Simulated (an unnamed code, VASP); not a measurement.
# Te2Mo: VASP beside the unnamed code

Aim: how closely do two programs agree when they are given the same cell, functional and k mesh? The cell is taken from a series of runs on this material, whose earlier steps may have relaxed, scaled, displaced or heated it; both programs get it as it stands.

Program: the unnamed code. Level of theory: plane waves, with VASP 6.6.1 beside it; PBEsol. Results are calculated unless marked as measured.

**1. The structure**

The cell holds 3 atoms: 1 Mo and 2 Te. Cell: a = 3.631 Å, b = 3.631 Å, c = 31.000 Å, α = 90.0°, β = 90.0°, γ = 120.0°. Vacuum lies along c.

Coordinates:

```xyz
3
Lattice="3.6306 0.0000 0.0000 -1.8153 3.1442 0.0000 0.0000 0.0000 31.0000" Properties=species:S:1:pos:R:3
Mo    0.0000    2.0961   10.0000
Te    1.8153    1.0481   11.7524
Te    1.8153    1.0481    8.2476
```

**2. VASP: zone-centre phonons, PBEsol, pair 1**

Second derivatives magnify differences that forces hide, and they need a tight electronic threshold.

Lines of VASP's logs that name or quote its potential files are left out.

INCAR reads:

```
SYSTEM = Te2Mo
PREC = Accurate
ENCUT = 500
EDIFF = 1E-08
NELM = 120
ISMEAR = 0
SIGMA = 0.01
LREAL = .FALSE.
ALGO = Normal
GGA = PS
NBANDS = 19
LASPH = .TRUE.
LORBIT = 11
LWAVE = .FALSE.
LCHARG = .FALSE.
ISIF = 2
IBRION = 8
GGA_COMPAT = .FALSE.
EFERMI = MIDGAP
NELMDL = -8
KPAR = 2
```

POSCAR reads:

```
Te2Mo
1.0
    3.6306151308      0.0000000000      0.0000000000
   -1.8153075654      3.1442049346      0.0000000000
    0.0000000000      0.0000000000     31.0000000000
Mo Te
1 2
Direct
    0.3333333333      0.6666666667      0.3225806452
    0.6666666666      0.3333333334      0.3791090812
    0.6666666666      0.3333333334      0.2660522092
```

KPOINTS reads:

```
Automatic mesh
0
Gamma
9 9 1
0 0 0
```

The projector-augmented-wave data sets are Mo_sv and Te (PBE family, release 64).

Command:

```sh
mpirun -np 2 vasp_std
```

Numbers of over 12 decimals in the logs are rounded to 6 here.

Output:

```text
[banner, memory and clock lines left out]
running    2 mpi-ranks, on    1 nodes
 distrk:  each k-point on    1 cores,    2 groups
 distr:  one band on    1 cores,    1 groups

 POSCAR found type information on POSCAR MoTe
 POSCAR found :  2 types and       3 ions
|                                                                             |
|               ----> ADVICE to this user running VASP <----                  |
|                                                                             |
|     You enforced a specific xc type in the INCAR file but a different       |
|     [... a line on the potential file left out ...]
|     I HOPE YOU KNOW WHAT YOU ARE DOING!                                     |
|                                                                             |

 LDA part: xc-table for (Slater+PW92), standard interpolation
 POSCAR, INCAR and KPOINTS ok, starting setup
 FFT: planning ... GRIDC
 FFT: planning ... GRID_SOFT
 FFT: planning ... GRID
 WAVECAR not read
 entering main loop
       N       E                     dE             d eps       ncg     rms          rms(c)
DAV:   1     0.128653014569E+03    0.12865E+03   -0.11782E+04   648   0.951E+02
DAV:   2    -0.866832492549E+01   -0.13732E+03   -0.13445E+03   648   0.186E+02
DAV:   3    -0.200554406606E+02   -0.11387E+02   -0.11297E+02   647   0.470E+01
DAV:   4    -0.202997592964E+02   -0.24432E+00   -0.24367E+00   661   0.723E+00
DAV:   5    -0.203020539960E+02   -0.22947E-02   -0.22945E-02   638   0.813E-01
DAV:   6    -0.203021301120E+02   -0.76116E-04   -0.76115E-04   684   0.111E-01
DAV:   7    -0.203021309901E+02   -0.87810E-06   -0.87784E-06   644   0.132E-02
DAV:   8    -0.203021310226E+02   -0.32554E-07   -0.32111E-07   668   0.174E-03    0.150E+01
DAV:   9    -0.198766730037E+02    0.42546E+00   -0.65388E+00   459   0.140E+01    0.661E+00
DAV:  10    -0.197906674974E+02    0.86006E-01   -0.57994E+00   486   0.117E+01    0.475E+00
DAV:  11    -0.195117054630E+02    0.27896E+00   -0.12486E+00   480   0.589E+00    0.133E+00
DAV:  12    -0.195118253451E+02   -0.11988E-03   -0.11744E-01   565   0.184E+00    0.799E-01
DAV:  13    -0.195064130354E+02    0.54123E-02   -0.26221E-02   512   0.932E-01    0.223E-01
DAV:  14    -0.195063067435E+02    0.10629E-03   -0.83076E-04   590   0.176E-01    0.104E-01
[...]
DAV:  24    -0.195069286195E+02   -0.25957E-05   -0.39136E-08   485   0.643E-04    0.405E-04
DAV:  25    -0.195069298529E+02   -0.12334E-05   -0.11365E-08   431   0.436E-04    0.319E-04
DAV:  26    -0.195069308591E+02   -0.10063E-05   -0.81877E-09   398   0.226E-04    0.267E-04
DAV:  27    -0.195069310809E+02   -0.22178E-06    0.22243E-09   413   0.131E-04    0.115E-04
DAV:  28    -0.195069312219E+02   -0.14094E-06    0.21567E-09   363   0.145E-04    0.937E-05
DAV:  29    -0.195069312487E+02   -0.26824E-07    0.31315E-09   310   0.386E-05    0.553E-05
DAV:  30    -0.195069312616E+02   -0.12909E-07    0.31242E-09   283   0.366E-05    0.727E-06
DAV:  31    -0.195069312636E+02   -0.19932E-08    0.32078E-09   297   0.144E-05
   1 F= -.19506931E+02 E0= -.19506931E+02  d E =0.000000E+00
 Linear response reoptimize wavefunctions to high precision
DAV:   1    -0.195069312648E+02   -0.12092E-08    0.31956E-09   289   0.877E-06
DAV:   2    -0.195069312647E+02    0.10368E-09    0.31975E-09   294   0.376E-06
DAV:   3    -0.195069312648E+02   -0.96406E-10    0.31955E-09   288   0.201E-06
 Linear response DOF=           4
 Linear response progress:
  Degree of freedom:   1/  4
       N       E                     dE             d eps       ncg     rms          rms(c)
RMM:   1    -0.785703497116E+00   -0.78570E+00    0.41931E+00  1675   0.208E+01
RMM:   2    -0.583524159354E+00    0.20218E+00   -0.30724E-01  2345   0.369E+00    0.130E-01
RMM:   3    -0.584000857776E+00   -0.47670E-03   -0.65964E-03  2916   0.516E-01    0.669E-02
RMM:   4    -0.583368108932E+00    0.63275E-03   -0.38461E-04  3374   0.138E-01    0.266E-02
RMM:   5    -0.583219766430E+00    0.14834E-03   -0.55910E-05  3415   0.425E-02    0.465E-03
RMM:   6    -0.583261528887E+00   -0.41762E-04   -0.19190E-05  3364   0.145E-02    0.180E-03
RMM:   7    -0.583272049888E+00   -0.10521E-04   -0.54052E-06  3513   0.606E-03    0.112E-03
RMM:   8    -0.583280914536E+00   -0.88646E-05   -0.52002E-06  3349   0.306E-03    0.691E-04
RMM:   9    -0.583286332514E+00   -0.54180E-05    0.54325E-07  3306   0.163E-03    0.673E-05
RMM:  10    -0.583286632837E+00   -0.30032E-06   -0.12525E-06  3814   0.804E-04    0.643E-05
RMM:  11    -0.583286966159E+00   -0.33332E-06   -0.67405E-07  3667   0.415E-04    0.423E-05
RMM:  12    -0.583287803268E+00   -0.83711E-06   -0.37751E-07  3371   0.270E-04    0.126E-05
RMM:  13    -0.583287912049E+00   -0.10878E-06   -0.11332E-07  3786   0.146E-04    0.102E-05
RMM:  14    -0.583288146697E+00   -0.23465E-06   -0.70275E-08  3427   0.937E-05    0.496E-06
RMM:  15    -0.583288240710E+00   -0.94013E-07   -0.60607E-08  3698   0.563E-05    0.226E-06
RMM:  16    -0.583288230673E+00    0.10037E-07   -0.45738E-10  3270   0.339E-05    0.280E-06
RMM:  17    -0.583288236099E+00   -0.54260E-08   -0.42920E-09  2763   0.224E-05    0.230E-06
 first order change of Fermi-energy  -0.34944E-03
 force on displaced ion       1 direction 1 : -13.616  -0.001   0.000
 Linear response progress:
  Degree of freedom:   2/  4
       N       E                     dE             d eps       ncg     rms          rms(c)
RMM:   1    -0.905206609617E+00   -0.90521E+00    0.47100E+00   518   0.210E+01
RMM:   2    -0.711006806605E+00    0.19420E+00   -0.31712E-01   683   0.341E+00    0.140E-01
RMM:   3    -0.710597613459E+00    0.40919E-03   -0.48089E-03   771   0.458E-01    0.755E-02
RMM:   4    -0.709670275132E+00    0.92734E-03   -0.32215E-04   869   0.122E-01    0.511E-02
RMM:   5    -0.709320214498E+00    0.35006E-03    0.90590E-05   934   0.347E-02    0.199E-02
RMM:   6    -0.709271611634E+00    0.48603E-04    0.44119E-06   833   0.117E-02    0.534E-03
RMM:   7    -0.709274762682E+00   -0.31510E-05   -0.37235E-06   893   0.393E-03    0.237E-03
RMM:   8    -0.709269759056E+00    0.50036E-05   -0.27906E-06   836   0.187E-03    0.451E-04
RMM:   9    -0.709268151423E+00    0.16076E-05   -0.15143E-06   900   0.883E-04    0.185E-04
RMM:  10    -0.709267927278E+00    0.22414E-06   -0.15254E-06   918   0.412E-04    0.119E-04
RMM:  11    -0.709269202261E+00   -0.12750E-05   -0.14061E-06   803   0.483E-04    0.630E-05
RMM:  12    -0.709268950216E+00    0.25204E-06   -0.65130E-07   836   0.181E-04    0.332E-05
RMM:  13    -0.709269026102E+00   -0.75886E-07   -0.91981E-07   857   0.150E-04    0.286E-05
RMM:  14    -0.709268900005E+00    0.12610E-06   -0.31380E-07   854   0.991E-05    0.131E-05
RMM:  15    -0.709268940923E+00   -0.40917E-07   -0.29435E-07   834   0.665E-05    0.454E-06
RMM:  16    -0.709268944581E+00   -0.36584E-08   -0.13799E-07   874   0.332E-05    0.312E-06
RMM:  17    -0.709268974929E+00   -0.30348E-07   -0.22536E-07   856   0.294E-05    0.245E-06
RMM:  18    -0.709268982369E+00   -0.74398E-08    0.24149E-08   887   0.200E-05    0.948E-07
 first order change of Fermi-energy  -0.25314E-04
 force on displaced ion       1 direction 3 :   0.000  -0.000 -21.317
 Linear response progress:
  Degree of freedom:   3/  4
       N       E                     dE             d eps       ncg     rms          rms(c)
RMM:   1    -0.419698211402E-01   -0.41970E-01   -0.14910E-03  3875   0.954E-01
RMM:   2    -0.386370792698E-01    0.33327E-02   -0.42898E-03  2655   0.310E-01    0.767E-02
RMM:   3    -0.386824093307E-01   -0.45330E-04   -0.28670E-04  2694   0.811E-02    0.443E-02
RMM:   4    -0.386824086008E-01    0.72996E-09   -0.19901E-05  2766   0.245E-02    0.277E-02
RMM:   5    -0.386871746958E-01   -0.47661E-05   -0.76754E-06  2627   0.170E-02    0.305E-03
RMM:   6    -0.386796393912E-01    0.75353E-05   -0.47241E-07  2863   0.431E-03    0.850E-04
RMM:   7    -0.386770772403E-01    0.25622E-05    0.26819E-08  2873   0.101E-03    0.683E-04
RMM:   8    -0.386765325801E-01    0.54466E-06   -0.16941E-08  2719   0.353E-04    0.273E-04
RMM:   9    -0.386763747215E-01    0.15786E-06   -0.37133E-08  2639   0.194E-04    0.770E-05
RMM:  10    -0.386763250274E-01    0.49694E-07   -0.23401E-08  3033   0.671E-05    0.253E-05
RMM:  11    -0.386763069366E-01    0.18091E-07   -0.17453E-08  2798   0.208E-05    0.685E-06
RMM:  12    -0.386763028147E-01    0.41219E-08   -0.11257E-08  2997   0.871E-06    0.211E-06
 first order change of Fermi-energy   0.16710E-03
 force on displaced ion       2 direction 1 :  -6.537   0.000   0.000
 Linear response progress:
  Degree of freedom:   4/  4
       N       E                     dE             d eps       ncg     rms          rms(c)
RMM:   1    -0.872150647915E-01   -0.87215E-01    0.20980E-02  1101   0.105E+00
RMM:   2    -0.828822698972E-01    0.43328E-02   -0.57032E-03   784   0.333E-01    0.173E-01
RMM:   3    -0.827604852813E-01    0.12178E-03   -0.97212E-04   717   0.165E-01    0.162E-01
RMM:   4    -0.827009407511E-01    0.59545E-04   -0.14609E-04   709   0.706E-02    0.111E-01
RMM:   5    -0.827339381738E-01   -0.32997E-04   -0.94772E-05   711   0.567E-02    0.988E-02
RMM:   6    -0.827063856018E-01    0.27553E-04   -0.87771E-05   705   0.568E-02    0.998E-03
RMM:   7    -0.827094059694E-01   -0.30204E-05   -0.84798E-06   819   0.149E-02    0.891E-03
RMM:   8    -0.827071262221E-01    0.22797E-05   -0.82220E-07   774   0.399E-03    0.156E-02
RMM:   9    -0.827148917029E-01   -0.77655E-05   -0.15092E-06   735   0.628E-03    0.483E-03
RMM:  10    -0.827152714939E-01   -0.37979E-06   -0.93132E-08   751   0.133E-03    0.347E-03
RMM:  11    -0.827164497591E-01   -0.11783E-05    0.61623E-09   776   0.422E-04    0.259E-03
RMM:  12    -0.827216618970E-01   -0.52121E-05   -0.64363E-08   763   0.836E-04    0.101E-03
RMM:  13    -0.827221214284E-01   -0.45953E-06   -0.28319E-09   805   0.241E-04    0.689E-04
RMM:  14    -0.827234510540E-01   -0.13296E-05   -0.91122E-08   853   0.392E-04    0.359E-04
RMM:  15    -0.827236857889E-01   -0.23473E-06   -0.18521E-07   812   0.894E-05    0.389E-04
RMM:  16    -0.827239850998E-01   -0.29931E-06   -0.12006E-07   845   0.222E-04    0.309E-05
RMM:  17    -0.827240198046E-01   -0.34705E-07   -0.80154E-08   861   0.690E-05    0.556E-05
RMM:  18    -0.827240264055E-01   -0.66008E-08   -0.88181E-08   830   0.657E-05    0.513E-05
 first order change of Fermi-energy   0.13835E+01
 force on displaced ion       2 direction 3 :  -0.000  -0.000 -12.377
 Linear response finished
```

From OUTCAR (step 2):

```text
ion  position               nearest neighbor table
   1  0.333  0.667  0.323-   2 2.73   3 2.73   2 2.73   3 2.73   2 2.73   3 2.73
   2  0.667  0.333  0.379-   1 2.73   1 2.73   1 2.73   3 3.50
   3  0.667  0.333  0.266-   1 2.73   1 2.73   1 2.73   2 3.50

  LATTYP: Found a hexagonal cell.
 ALAT       =     3.6306151308
 C/A-ratio  =     8.5384979909

 Subroutine GETGRP returns: Found 12 space group operations
 (whereof  6 operations were pure point group operations)

The static configuration has the point symmetry C_3v.
 The point group associated with its full space group is D_3h.

 Found     12 irreducible k-points:

   k-points           NKPTS =     12   k-points in BZ     NKDIM =     12   number of bands    NBANDS=     19

   dimension x,y,z NGX =    28 NGY =   28 NGZ =  240
   dimension x,y,z NGXF=    56 NGYF=   56 NGZF=  480

   ENCUT  =  500.0 eV  36.75 Ry    6.06 a.u.   6.62  6.62 56.52*2*pi/ulx,y,z

   NELECT =      26.0000    total number of electrons

 k-points in reciprocal lattice and weights: Automatic mesh
   0.00000000  0.00000000  0.00000000       0.012
   0.11111111  0.00000000  0.00000000       0.074
   0.22222222 -0.00000000  0.00000000       0.074
   0.33333333  0.00000000  0.00000000       0.074
   0.44444444 -0.00000000  0.00000000       0.074
   0.11111111  0.11111111  0.00000000       0.074
   0.22222222  0.11111111  0.00000000       0.148
   0.33333333  0.11111111  0.00000000       0.148
   0.44444444  0.11111111  0.00000000       0.074
   0.22222222  0.22222222  0.00000000       0.074
   0.33333333  0.22222222  0.00000000       0.148
   0.33333333  0.33333333  0.00000000       0.025

 average (electrostatic) potential at core
       1 -83.5489       2 -96.1254       3 -96.1254

  Total       -2.6631510     -2.6631510      0.1012871     -0.0000000     -0.0000000      0.0000000
  in kB      -12.0573986    -12.0573986      0.4585766     -0.0000000     -0.0000000      0.0000000
  external PRESSURE =      -7.8854069 kB  Pullay stress =       0.0000000 kB

  energy-cutoff  :      500.00
  volume of cell :      353.88
      direct lattice vectors                 reciprocal lattice vectors
     3.630615131  0.000000000  0.000000000     0.275435419  0.159022713  0.000000000
    -1.815307565  3.144204935  0.000000000     0.000000000  0.318045427  0.000000000
     0.000000000  0.000000000 31.000000000     0.000000000  0.000000000  0.032258065

 POSITION                                       TOTAL-FORCE (eV/Angst)
 -----------------------------------------------------------------------------------
     -0.00000      2.09614     10.00000         0.000000     -0.000000     -0.000000
      1.81531      1.04807     11.75238        -0.000000      0.000000      0.031315
      1.81531      1.04807      8.24762        -0.000000      0.000000     -0.031315
 -----------------------------------------------------------------------------------
    total drift:                                0.000001     -0.000000     -0.000008

 Eigenvectors and eigenvalues of the dynamical matrix
 ----------------------------------------------------

   1 f  =    8.644863 THz    54.317274 2PiTHz  288.361577 cm-1    35.752263 meV
             X         Y         Z           dx          dy          dz
     -0.000000  2.096137 10.000000     0.000000   -0.000000    0.852432
      1.815308  1.048068 11.752382    -0.000000    0.000000   -0.369702
      1.815308  1.048068  8.247618    -0.000000    0.000000   -0.369702

   2 f  =    6.908918 THz    43.410014 2PiTHz  230.456708 cm-1    28.572977 meV
             X         Y         Z           dx          dy          dz
     -0.000000  2.096137 10.000000     0.852452    0.000003   -0.000000
      1.815308  1.048068 11.752382    -0.369680   -0.000001   -0.000000
      1.815308  1.048068  8.247618    -0.369680   -0.000001    0.000000

   3 f  =    6.908918 THz    43.410014 2PiTHz  230.456708 cm-1    28.572977 meV
             X         Y         Z           dx          dy          dz
     -0.000000  2.096137 10.000000    -0.000003    0.852452    0.000000
      1.815308  1.048068 11.752382     0.000001   -0.369680   -0.000000
      1.815308  1.048068  8.247618     0.000001   -0.369680   -0.000000

   4 f  =    5.194464 THz    32.637777 2PiTHz  173.268654 cm-1    21.482566 meV
             X         Y         Z           dx          dy          dz
     -0.000000  2.096137 10.000000    -0.000000    0.000000    0.000000
      1.815308  1.048068 11.752382     0.000000   -0.000000   -0.707107
      1.815308  1.048068  8.247618    -0.000000    0.000000    0.707107

   5 f  =    3.463082 THz    21.759184 2PiTHz  115.515971 cm-1    14.322149 meV
             X         Y         Z           dx          dy          dz
     -0.000000  2.096137 10.000000     0.000000    0.000000    0.000000
      1.815308  1.048068 11.752382    -0.707107    0.000003    0.000000
      1.815308  1.048068  8.247618     0.707107   -0.000003    0.000000

   6 f  =    3.463082 THz    21.759184 2PiTHz  115.515971 cm-1    14.322149 meV
             X         Y         Z           dx          dy          dz
     -0.000000  2.096137 10.000000     0.000000    0.000000   -0.000000
      1.815308  1.048068 11.752382     0.000003    0.707107   -0.000000
      1.815308  1.048068  8.247618    -0.000003   -0.707107   -0.000000

   7 f/i=    0.000788 THz     0.004950 2PiTHz    0.026280 cm-1     0.003258 meV
             X         Y         Z           dx          dy          dz
     -0.000000  2.096137 10.000000     0.340402    0.396803    0.000000
      1.815308  1.048068 11.752382     0.392470    0.457498    0.000000
      1.815308  1.048068  8.247618     0.392470    0.457498    0.000000

   8 f/i=    0.000788 THz     0.004950 2PiTHz    0.026280 cm-1     0.003258 meV
             X         Y         Z           dx          dy          dz
     -0.000000  2.096137 10.000000     0.396803   -0.340402   -0.000000
      1.815308  1.048068 11.752382     0.457498   -0.392470   -0.000000
      1.815308  1.048068  8.247618     0.457498   -0.392470   -0.000000

   9 f/i=    0.001306 THz     0.008205 2PiTHz    0.043559 cm-1     0.005401 meV
             X         Y         Z           dx          dy          dz
     -0.000000  2.096137 10.000000     0.000000    0.000000   -0.522837
      1.815308  1.048068 11.752382     0.000000    0.000000   -0.602761
      1.815308  1.048068  8.247618     0.000000    0.000000   -0.602761

 ELASTIC MODULI CONTR FROM IONIC RELAXATION (kBar)
 Direction    XX          YY          ZZ          XY          YZ          ZX
 --------------------------------------------------------------------------------
 XX         -61.8843    -36.1411   -138.3781      0.0000     -0.0000     -0.0000
 YY         -36.1411    -61.8843   -138.3781     -0.0000      0.0000     -0.0000
 ZZ        -138.3781   -138.3781   -390.6845     -0.0000     -0.0000     -0.0000
 XY           0.0000     -0.0000     -0.0000    -12.8716     -0.0000      0.0000
 YZ          -0.0000      0.0000     -0.0000     -0.0000   -191.3465     -0.0000
 ZX          -0.0000     -0.0000     -0.0000     -0.0000     -0.0000   -135.3398
 --------------------------------------------------------------------------------
```

(Part 1 of 2 ends here.)

[Lines on the potential files, build, host, timing and source positions are cut from VASP's logs without a mark.]

[Logs are printed without paths, hosts, clocks, repeated set-up lines and the standing remarks that a program may print on its own settings, such as how far it seeks lower states.]

[Hosts, paths, dates, database ids (printed as entryN), source tags and the programs' standing remarks are cut or masked in the printed files.]

[VASP runs that did not converge can be left out without a line of their own.]
